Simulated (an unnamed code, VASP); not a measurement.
# Mo2N in two plane-wave programs, part 2 of 2

Aim: how closely do two programs agree when they are given the same cell, functional and k mesh? The cell is taken from a series of runs on this material, whose earlier steps may have relaxed, scaled, displaced or heated it; both programs get it as it stands.

VASP 6.6.1 and the unnamed code.

So far: The structure; the unnamed code: zone-centre phonons, PBE.

## 3. VASP: zone-centre phonons, PBE

Level of this step: PBE, no spin polarisation; plane waves and PAW (N, Mo_sv) (VASP).

The same cell, functional, mesh and smearing now go to VASP, with its own data sets.

Lines of VASP's logs that name or quote its potential files are left out.

INCAR

```
SYSTEM = Mo2N
PREC = Accurate
ENCUT = 600
EDIFF = 1E-08
NELM = 120
ISMEAR = 1
SIGMA = 0.2
LREAL = .FALSE.
ALGO = Normal
GGA = PE
NBANDS = 22
LASPH = .TRUE.
LORBIT = 11
LWAVE = .FALSE.
LCHARG = .FALSE.
ISIF = 2
IBRION = 8
GGA_COMPAT = .FALSE.
NELMDL = -8
KPAR = 2
```

POSCAR

```
Mo2N
1.0
    2.8011454422      0.0000000000      0.0000000000
   -1.4005727211      2.4743803749      0.0000000000
    0.0000000000      0.0000000000     28.6000000000
N Mo
1 2
Direct
    0.0000000000      0.0000000000      0.3496503497
    0.3295197317      0.6590394634      0.3971145210
    0.6704802683      0.3409605366      0.3021861783
```

KPOINTS

```
Automatic mesh
0
Gamma
18 18 1
0 0 0
```

The projector-augmented-wave data sets are N and Mo_sv (PBE family, release 64).

Command:

```
$ mpirun -np 2 vasp_std
```

Numbers of over 12 decimals in the logs are rounded to 6 here.

What it wrote:

```text
[banner, memory and clock lines left out]
running    2 mpi-ranks, on    1 nodes
 distrk:  each k-point on    1 cores,    2 groups
 distr:  one band on    1 cores,    1 groups

 POSCAR found type information on POSCAR N Mo
 POSCAR found :  2 types and       3 ions
 LDA part: xc-table for (Slater+PW92), standard interpolation
 POSCAR, INCAR and KPOINTS ok, starting setup
 FFT: planning ... GRIDC
 FFT: planning ... GRID_SOFT
 FFT: planning ... GRID
 WAVECAR not read
 entering main loop
       N       E                     dE             d eps       ncg     rms          rms(c)
DAV:   1     0.318112985143E+03    0.31811E+03   -0.19555E+04  5308   0.134E+03
DAV:   2    -0.111353994880E+02   -0.32925E+03   -0.31744E+03  5092   0.357E+02
DAV:   3    -0.311070736940E+02   -0.19972E+02   -0.19091E+02  5136   0.789E+01
DAV:   4    -0.318175188165E+02   -0.71045E+00   -0.69367E+00  4992   0.134E+01
DAV:   5    -0.318429298769E+02   -0.25411E-01   -0.25269E-01  5122   0.206E+00
DAV:   6    -0.318438655997E+02   -0.93572E-03   -0.93524E-03  5262   0.314E-01
DAV:   7    -0.318438791899E+02   -0.13590E-04   -0.13590E-04  5178   0.370E-02
DAV:   8    -0.318438794934E+02   -0.30346E-06   -0.30353E-06  5196   0.491E-03    0.293E+01
DAV:   9    -0.285419751291E+02    0.33019E+01   -0.22687E+01  4702   0.324E+01    0.840E+00
DAV:  10    -0.281849539458E+02    0.35702E+00   -0.36848E+00  4636   0.119E+01    0.667E+00
DAV:  11    -0.280354111052E+02    0.14954E+00   -0.75571E-01  4564   0.644E+00    0.532E-01
DAV:  12    -0.280330596551E+02    0.23515E-02   -0.37022E-02  4622   0.157E+00    0.247E-01
DAV:  13    -0.280323851998E+02    0.67446E-03   -0.20321E-03  5288   0.354E-01    0.823E-02
DAV:  14    -0.280321536537E+02    0.23155E-03   -0.31143E-04  4940   0.118E-01    0.388E-02
[...]
DAV:  22    -0.280323208332E+02   -0.98202E-05   -0.42279E-07  3774   0.185E-03    0.409E-04
DAV:  23    -0.280323266516E+02   -0.58184E-05   -0.26146E-07  3762   0.147E-03    0.284E-04
DAV:  24    -0.280323282497E+02   -0.15980E-05   -0.46694E-08  3496   0.662E-04    0.108E-04
DAV:  25    -0.280323292018E+02   -0.95214E-06   -0.32739E-08  3050   0.429E-04    0.584E-05
DAV:  26    -0.280323293002E+02   -0.98399E-07   -0.22852E-09  2846   0.198E-04    0.324E-05
DAV:  27    -0.280323293449E+02   -0.44728E-07   -0.48137E-10  2596   0.955E-05    0.927E-06
DAV:  28    -0.280323293608E+02   -0.15888E-07   -0.23103E-10  2596   0.572E-05    0.472E-06
DAV:  29    -0.280323293626E+02   -0.17476E-08    0.19774E-10  2212   0.248E-05
   1 F= -.28032329E+02 E0= -.28031513E+02  d E =-.244815E-02
 Linear response reoptimize wavefunctions to high precision
DAV:   1    -0.280323293636E+02   -0.10746E-08    0.23692E-10  2482   0.149E-05
DAV:   2    -0.280323293636E+02    0.40018E-10    0.25881E-10  2170   0.637E-06
 Linear response DOF=           6
 Linear response progress:
  Degree of freedom:   1/  6
       N       E                     dE             d eps       ncg     rms          rms(c)
RMM:   1    -0.238639214323E+00   -0.23864E+00    0.43900E-02  8493   0.234E+00
RMM:   2    -0.225331541287E+00    0.13308E-01   -0.20075E-02  6317   0.594E-01    0.272E-01
RMM:   3    -0.226568778413E+00   -0.12372E-02   -0.33412E-03  6832   0.207E-01    0.144E-01
RMM:   4    -0.228177730086E+00   -0.16090E-02   -0.71111E-04  6573   0.131E-01    0.272E-02
RMM:   5    -0.228229016335E+00   -0.51286E-04   -0.64514E-05  7598   0.346E-02    0.670E-03
RMM:   6    -0.228180594044E+00    0.48422E-04   -0.53324E-06  7321   0.850E-03    0.218E-03
RMM:   7    -0.228176504989E+00    0.40891E-05   -0.45368E-07  7085   0.276E-03    0.802E-04
RMM:   8    -0.228180771683E+00   -0.42667E-05   -0.76594E-08  7809   0.118E-03    0.291E-04
RMM:   9    -0.228184284430E+00   -0.35127E-05    0.66222E-08  7432   0.440E-04    0.687E-05
RMM:  10    -0.228183593634E+00    0.69080E-06    0.53354E-08  7891   0.131E-04    0.206E-05
RMM:  11    -0.228183555785E+00    0.37849E-07   -0.27801E-08  7730   0.448E-05    0.773E-06
RMM:  12    -0.228183484132E+00    0.71654E-07    0.10570E-08  7310   0.187E-05    0.423E-06
RMM:  13    -0.228183502659E+00   -0.18528E-07    0.14672E-10  7179   0.108E-05    0.197E-06
RMM:  14    -0.228183488159E+00    0.14500E-07    0.47529E-10  6846   0.110E-05    0.146E-06
RMM:  15    -0.228183501101E+00   -0.12941E-07   -0.48039E-10  6177   0.484E-06    0.683E-07
[...]
N       E                     dE             d eps       ncg     rms          rms(c)
RMM:   1    -0.239827799786E+00   -0.23983E+00    0.43488E-02  8531   0.236E+00
RMM:   2    -0.225643999797E+00    0.14184E-01   -0.20498E-02  6279   0.601E-01    0.277E-01
RMM:   3    -0.226847888048E+00   -0.12039E-02   -0.35137E-03  6830   0.212E-01    0.148E-01
RMM:   4    -0.228555143790E+00   -0.17073E-02   -0.82271E-04  6367   0.143E-01    0.734E-02
RMM:   5    -0.228479392793E+00    0.75751E-04   -0.17904E-04  6328   0.663E-02    0.368E-02
RMM:   6    -0.228441008630E+00    0.38384E-04   -0.18905E-05  6062   0.286E-02    0.452E-03
RMM:   7    -0.228409525449E+00    0.31483E-04   -0.30828E-06  7527   0.103E-02    0.161E-03
RMM:   8    -0.228414114412E+00   -0.45890E-05   -0.73401E-07  6840   0.249E-03    0.589E-04
RMM:   9    -0.228414871495E+00   -0.75708E-06    0.48669E-08  7853   0.829E-04    0.223E-04
[...]
RMM:   5    -0.530553544167E+00   -0.68270E-05   -0.50208E-04 15154   0.968E-02    0.788E-02
RMM:   6    -0.530342376391E+00    0.21117E-03   -0.39968E-04 13908   0.618E-02    0.688E-03
RMM:   7    -0.530464231889E+00   -0.12186E-03   -0.34326E-04 15059   0.262E-02    0.312E-03
RMM:   8    -0.530509360775E+00   -0.45129E-04   -0.24678E-04 15791   0.109E-02    0.183E-03
RMM:   9    -0.530558636030E+00   -0.49275E-04   -0.15936E-04 14677   0.669E-03    0.318E-04
RMM:  10    -0.530557771888E+00    0.86414E-06   -0.92332E-05 16251   0.343E-03    0.183E-04
RMM:  11    -0.530558444677E+00   -0.67279E-06   -0.60000E-05 15850   0.205E-03    0.102E-04
RMM:  12    -0.530558361735E+00    0.82942E-07   -0.39276E-05 16428   0.134E-03    0.420E-05
RMM:  13    -0.530558737348E+00   -0.37561E-06   -0.25803E-05 15661   0.855E-04    0.477E-05
RMM:  14    -0.530558856896E+00   -0.11955E-06   -0.16217E-05 17247   0.558E-04    0.653E-05
RMM:  15    -0.530558274440E+00    0.58246E-06   -0.11227E-05 14346   0.407E-04    0.109E-04
RMM:  16    -0.530559081119E+00   -0.80668E-06   -0.72881E-06 13580   0.299E-04    0.811E-05
RMM:  17    -0.530559150657E+00   -0.69538E-07   -0.48201E-06 16488   0.182E-04    0.851E-05
RMM:  18    -0.530560150252E+00   -0.99960E-06   -0.32117E-06 14526   0.189E-04    0.470E-05
RMM:  19    -0.530561184778E+00   -0.10345E-05   -0.19151E-06 16502   0.155E-04    0.306E-05
RMM:  20    -0.530560141515E+00    0.10433E-05   -0.10142E-06 13694   0.133E-04    0.586E-05
RMM:  21    -0.530559580825E+00    0.56069E-06   -0.10153E-06 14523   0.891E-05    0.862E-05
RMM:  22    -0.530559473680E+00    0.10714E-06   -0.88196E-07 17346   0.459E-05    0.935E-05
RMM:  23    -0.530559455607E+00    0.18073E-07   -0.63155E-07 15963   0.247E-05    0.956E-05
RMM:  24    -0.530559513092E+00   -0.57485E-07   -0.43269E-07 13680   0.186E-05    0.931E-05
 first order change of Fermi-energy   0.14837E-01
 force on displaced ion       2 direction 1 :  -3.338   0.019  -0.060
 Linear response progress:
  Degree of freedom:   5/  6
       N       E                     dE             d eps       ncg     rms          rms(c)
RMM:   1    -0.739428436302E+00   -0.73943E+00    0.37160E+00  4206   0.206E+01
RMM:   2    -0.538252014885E+00    0.20118E+00   -0.30265E-01  5812   0.384E+00    0.206E-01
RMM:   3    -0.536555232273E+00    0.16968E-02   -0.12175E-02  7861   0.629E-01    0.116E-01
RMM:   4    -0.535026745774E+00    0.15285E-02   -0.20752E-03  8542   0.232E-01    0.427E-02
RMM:   5    -0.534905368312E+00    0.12138E-03   -0.32704E-04  8644   0.811E-02    0.431E-02
RMM:   6    -0.534876202417E+00    0.29166E-04   -0.11312E-04  7748   0.434E-02    0.842E-03
RMM:   7    -0.534987881292E+00   -0.11168E-03   -0.27922E-05  7984   0.201E-02    0.316E-03
RMM:   8    -0.535042376308E+00   -0.54495E-04   -0.13404E-05  8078   0.894E-03    0.163E-03
RMM:   9    -0.535071468076E+00   -0.29092E-04   -0.11357E-05  8505   0.481E-03    0.350E-04
RMM:  10    -0.535071402741E+00    0.65335E-07   -0.82696E-06  8573   0.242E-03    0.168E-04
RMM:  11    -0.535073687301E+00   -0.22846E-05   -0.48657E-06  8672   0.143E-03    0.991E-05
RMM:  12    -0.535073780196E+00   -0.92895E-07   -0.27688E-06  8305   0.921E-04    0.422E-05
RMM:  13    -0.535073901663E+00   -0.12147E-06   -0.18947E-06  8947   0.575E-04    0.315E-05
RMM:  14    -0.535074350076E+00   -0.44841E-06   -0.12349E-06  8475   0.378E-04    0.291E-05
RMM:  15    -0.535074226434E+00    0.12364E-06   -0.77143E-07  8130   0.243E-04    0.455E-05
RMM:  16    -0.535074342835E+00   -0.11640E-06   -0.36121E-07  7688   0.168E-04    0.482E-05
RMM:  17    -0.535074370952E+00   -0.28117E-07   -0.33603E-07  8393   0.115E-04    0.482E-05
RMM:  18    -0.535074654475E+00   -0.28352E-06   -0.19043E-07  7619   0.940E-05    0.371E-05
RMM:  19    -0.535074722356E+00   -0.67881E-07   -0.10354E-07  9426   0.584E-05    0.359E-05
RMM:  20    -0.535074716305E+00    0.60507E-08   -0.92394E-08  7970   0.366E-05    0.382E-05
 first order change of Fermi-energy   0.54726E-01
 force on displaced ion       2 direction 2 :   0.000  -3.048   0.173
 Linear response progress:
  Degree of freedom:   6/  6
       N       E                     dE             d eps       ncg     rms          rms(c)
RMM:   1    -0.102747537497E+01   -0.10275E+01    0.35748E+00  4257   0.206E+01
RMM:   2    -0.819977149152E+00    0.20750E+00   -0.33093E-01  5887   0.382E+00    0.567E-01
RMM:   3    -0.821181201547E+00   -0.12041E-02   -0.81601E-03  7609   0.529E-01    0.365E-01
RMM:   4    -0.832548615070E+00   -0.11367E-01   -0.12519E-02  7315   0.477E-01    0.637E-01
RMM:   5    -0.820409654906E+00    0.12139E-01   -0.48875E-03  6466   0.339E-01    0.312E-02
RMM:   6    -0.820406784134E+00    0.28708E-05   -0.43521E-04  7975   0.823E-02    0.927E-03
RMM:   7    -0.820419035427E+00   -0.12251E-04   -0.56907E-05  7947   0.272E-02    0.507E-03
RMM:   8    -0.820433929783E+00   -0.14894E-04   -0.12072E-05  8559   0.113E-02    0.258E-03
RMM:   9    -0.820439395712E+00   -0.54659E-05   -0.33398E-06  8293   0.589E-03    0.106E-03
RMM:  10    -0.820436189987E+00    0.32057E-05    0.39860E-07  8055   0.290E-03    0.282E-04
RMM:  11    -0.820434136749E+00    0.20532E-05   -0.22436E-06  8152   0.154E-03    0.152E-04
RMM:  12    -0.820434211233E+00   -0.74484E-07   -0.15205E-06  8073   0.990E-04    0.698E-05
RMM:  13    -0.820434331424E+00   -0.12019E-06   -0.11871E-06  8344   0.634E-04    0.445E-05
RMM:  14    -0.820434571887E+00   -0.24046E-06   -0.95179E-07  8231   0.439E-04    0.296E-05
RMM:  15    -0.820434650467E+00   -0.78580E-07   -0.77638E-07  8565   0.294E-04    0.128E-05
RMM:  16    -0.820434710404E+00   -0.59938E-07   -0.55308E-07  8201   0.204E-04    0.771E-06
RMM:  17    -0.820434757480E+00   -0.47075E-07   -0.37920E-07  8626   0.127E-04    0.663E-06
RMM:  18    -0.820434836149E+00   -0.78670E-07   -0.26182E-07  8156   0.951E-05    0.512E-06
RMM:  19    -0.820434914922E+00   -0.78773E-07   -0.18534E-07  7825   0.843E-05    0.209E-06
RMM:  20    -0.820434913630E+00    0.12919E-08   -0.12624E-07  7940   0.453E-05    0.215E-06
RMM:  21    -0.820434943814E+00   -0.30184E-07   -0.88911E-08  7977   0.356E-05    0.111E-06
RMM:  22    -0.820434962541E+00   -0.18727E-07   -0.62651E-08  7641   0.261E-05    0.760E-07
RMM:  23    -0.820434971642E+00   -0.91015E-08   -0.59401E-08  6800   0.201E-05    0.622E-07
 first order change of Fermi-energy  -0.37382E+00
 force on displaced ion       2 direction 3 :  -0.000   0.122 -10.324
 Linear response finished
```

From OUTCAR (step 3):

```text
ion  position               nearest neighbor table
   1  0.000  0.000  0.350-   2 2.12   3 2.12   2 2.13   2 2.13   3 2.13   3 2.13
   2  0.330  0.659  0.397-   1 2.12   1 2.13   1 2.13   3 3.15   3 3.15   3 3.20
   3  0.670  0.341  0.302-   1 2.12   1 2.13   1 2.13   2 3.15   2 3.15   2 3.20

  LATTYP: Found a base centered orthorhombic cell.
 ALAT       =     2.8011454422
 B/A-ratio  =     1.7666918237
 C/A-ratio  =    10.2101088966

 Subroutine GETGRP returns: Found  4 space group operations
 (whereof  2 operations were pure point group operations)

The static configuration has the point symmetry C_1h.
 The point group associated with its full space group is C_2h.

 Found     91 irreducible k-points:

   k-points           NKPTS =     91   k-points in BZ     NKDIM =     91   number of bands    NBANDS=     22

   dimension x,y,z NGX =    24 NGY =   24 NGZ =  240
   dimension x,y,z NGXF=    48 NGYF=   48 NGZF=  480

   ENCUT  =  600.0 eV  44.10 Ry    6.64 a.u.   5.59  5.68 57.12*2*pi/ulx,y,z

   NELECT =      33.0000    total number of electrons

 k-points in reciprocal lattice and weights: Automatic mesh
   0.00000000  0.00000000  0.00000000       0.003
   0.05555556  0.00000000  0.00000000       0.012
   0.11111111  0.00000000  0.00000000       0.012
   0.16666667  0.00000000  0.00000000       0.012
   0.22222222  0.00000000  0.00000000       0.012
   0.27777778  0.00000000  0.00000000       0.012
   0.33333333  0.00000000  0.00000000       0.012
   0.38888889  0.00000000  0.00000000       0.012
   0.44444444  0.00000000  0.00000000       0.012
[...]
0.11111111  0.44444444  0.00000000       0.006
   0.00000000  0.50000000  0.00000000       0.003

 average (electrostatic) potential at core
       1 -72.4330       2 -83.9478       3 -83.9478

  Total       -0.1961677     -0.4008935      0.0566481      0.0000000      0.0024237      0.0000000
  in kB       -1.5855135     -3.2401974      0.4578551      0.0000000      0.0195894      0.0000000
  external PRESSURE =      -1.4559519 kB  Pullay stress =       0.0000000 kB

  energy-cutoff  :      600.00
  volume of cell :      198.23
      direct lattice vectors                 reciprocal lattice vectors
     2.801145442  0.000000000  0.000000000     0.356996815  0.202070791  0.000000000
    -1.400572721  2.474380375  0.000000000     0.000000000  0.404141582  0.000000000
     0.000000000  0.000000000 28.600000000     0.000000000  0.000000000  0.034965035

 POSITION                                       TOTAL-FORCE (eV/Angst)
 -----------------------------------------------------------------------------------
      0.00000      0.00000     10.00000         0.000000      0.000000      0.000000
      0.00000      1.63071     11.35748         0.000000      0.000966      0.044049
      1.40057      0.84367      8.64252         0.000000     -0.000966     -0.044049
 -----------------------------------------------------------------------------------
    total drift:                               -0.000000      0.000004     -0.000048

 Eigenvectors and eigenvalues of the dynamical matrix
 ----------------------------------------------------

   1 f  =   18.241601 THz   114.615361 2PiTHz  608.474322 cm-1    75.441167 meV
             X         Y         Z           dx          dy          dz
      0.000000  0.000000 10.000000     0.000000   -0.008336    0.965306
      0.000000  1.630714 11.357475     0.000000    0.001364   -0.184541
      1.400573  0.843666  8.642525    -0.000000    0.001364   -0.184541

   2 f  =    7.566736 THz    47.543204 2PiTHz  252.399141 cm-1    31.293491 meV
             X         Y         Z           dx          dy          dz
      0.000000  0.000000 10.000000     0.000000   -0.965061   -0.006691
      0.000000  1.630714 11.357475    -0.000000    0.185133    0.005663
      1.400573  0.843666  8.642525     0.000000    0.185133    0.005663

   3 f  =    5.668365 THz    35.615390 2PiTHz  189.076319 cm-1    23.442465 meV
             X         Y         Z           dx          dy          dz
      0.000000  0.000000 10.000000     0.964447    0.000000    0.000000
      0.000000  1.630714 11.357475    -0.186872    0.000000   -0.000000
      1.400573  0.843666  8.642525    -0.186872    0.000000    0.000000

   4 f  =    5.473397 THz    34.390370 2PiTHz  182.572882 cm-1    22.636142 meV
             X         Y         Z           dx          dy          dz
      0.000000  0.000000 10.000000     0.000000    0.000000   -0.000000
      0.000000  1.630714 11.357475    -0.000000   -0.027036    0.706590
      1.400573  0.843666  8.642525     0.000000    0.027036   -0.706590

   5 f  =    3.842307 THz    24.141924 2PiTHz  128.165550 cm-1    15.890496 meV
             X         Y         Z           dx          dy          dz
      0.000000  0.000000 10.000000     0.000000   -0.000000   -0.000000
      0.000000  1.630714 11.357475     0.707107   -0.000000   -0.000000
      1.400573  0.843666  8.642525    -0.707107    0.000000   -0.000000

   6 f  =    3.402183 THz    21.376546 2PiTHz  113.484609 cm-1    14.070292 meV
             X         Y         Z           dx          dy          dz
      0.000000  0.000000 10.000000     0.000000   -0.000000   -0.000000
      0.000000  1.630714 11.357475     0.000000    0.706590    0.027036
      1.400573  0.843666  8.642525    -0.000000   -0.706590   -0.027036

   7 f/i=    0.004856 THz     0.030511 2PiTHz    0.161978 cm-1     0.020083 meV
             X         Y         Z           dx          dy          dz
      0.000000  0.000000 10.000000    -0.000000    0.255928   -0.049453
      0.000000  1.630714 11.357475    -0.000000    0.670137   -0.130170
      1.400573  0.843666  8.642525    -0.000000    0.670137   -0.130170

   8 f/i=    0.020553 THz     0.129141 2PiTHz    0.685589 cm-1     0.085002 meV
             X         Y         Z           dx          dy          dz
      0.000000  0.000000 10.000000    -0.264277   -0.000000   -0.000000
      0.000000  1.630714 11.357475    -0.681967   -0.000000   -0.000000
      1.400573  0.843666  8.642525    -0.681967   -0.000000   -0.000000

   9 f/i=    0.046317 THz     0.291019 2PiTHz    1.544972 cm-1     0.191552 meV
             X         Y         Z           dx          dy          dz
      0.000000  0.000000 10.000000     0.000000   -0.055580   -0.256307
      0.000000  1.630714 11.357475     0.000000   -0.128998   -0.670051
      1.400573  0.843666  8.642525     0.000000   -0.128998   -0.670051

 ELASTIC MODULI CONTR FROM IONIC RELAXATION (kBar)
 Direction    XX          YY          ZZ          XY          YZ          ZX
 --------------------------------------------------------------------------------
 XX        -463.3339   -357.7526   -373.4533     -0.0000     59.4557      0.0000
 YY        -357.7526   -583.3640   -411.4356     -0.0000    -55.1577      0.0000
 ZZ        -373.4533   -411.4356   -350.3329     -0.0000      7.4208      0.0000
 XY          -0.0000     -0.0000     -0.0000    -23.4184     -0.0000     53.2745
 YZ          59.4557    -55.1577      7.4208     -0.0000    -40.8858      0.0000
 ZX           0.0000      0.0000      0.0000     53.2745      0.0000   -121.1943
 --------------------------------------------------------------------------------
```

This run has no spin polarisation, so a moment on Mo, if there is one, isn't seen. Its electron count is odd, so without a moment it is a metal by construction.

## 4. Differences

Known differences besides the potentials themselves: the unnamed code cuts the interaction across the vacuum, VASP repeats the sheet without a dipole correction; the cutoff is 420 eV in the unnamed code and 600 eV in VASP. Total energies have different zeros and are not compared.

Both answers:

```csv
quantity,unnamed code,VASP,difference
optical mode 1 (cm⁻¹),113.3,113.5,-0.16 %
optical mode 2 (cm⁻¹),127.5,128.2,-0.49 %
optical mode 3 (cm⁻¹),181.8,182.6,-0.43 %
optical mode 4 (cm⁻¹),184.8,189.1,-2.28 %
optical mode 5 (cm⁻¹),250.6,252.4,-0.73 %
optical mode 6 (cm⁻¹),607.0,608.5,-0.23 %
```

Modes are paired by rising frequency, not by their patterns, so a pair may set unlike modes beside each other; they are those without the splitting of longitudinal modes. Where the cell holds vacuum, a pressure given here is an average over it and none of the material.

## 5. Outcome

```json
{"r.m.s. difference of the optical zone-centre modes, each program's sorted by frequency (zone-centre phonons, PBE)": "2.0 cm⁻¹", "difference in optical mode 4 (zone-centre phonons, PBE)": "-2.3 %"}
```

What this shows: The r.m.s. difference of the optical zone-centre modes, each program's sorted by frequency is 2.0 cm⁻¹ (zone-centre phonons, PBE). Among the rows given in per cent, the largest difference of the zone-centre phonons, PBE pair is in optical mode 4, -2.3 %. Such differences can come from data sets, numerical settings and the points named under the comparisons, not from the functional's error against experiment.

[Lines on the potential files, build, host, timing and source positions are cut from VASP's logs without a mark.]

[Logs are printed without paths, hosts, clocks, repeated set-up lines and the standing remarks that a program may print on its own settings, such as how far it seeks lower states.]

[Hosts, paths, dates, database ids (printed as entryN), source tags and the programs' standing remarks are cut or masked in the printed files.]

[VASP runs that did not converge can be left out without a line of their own.]
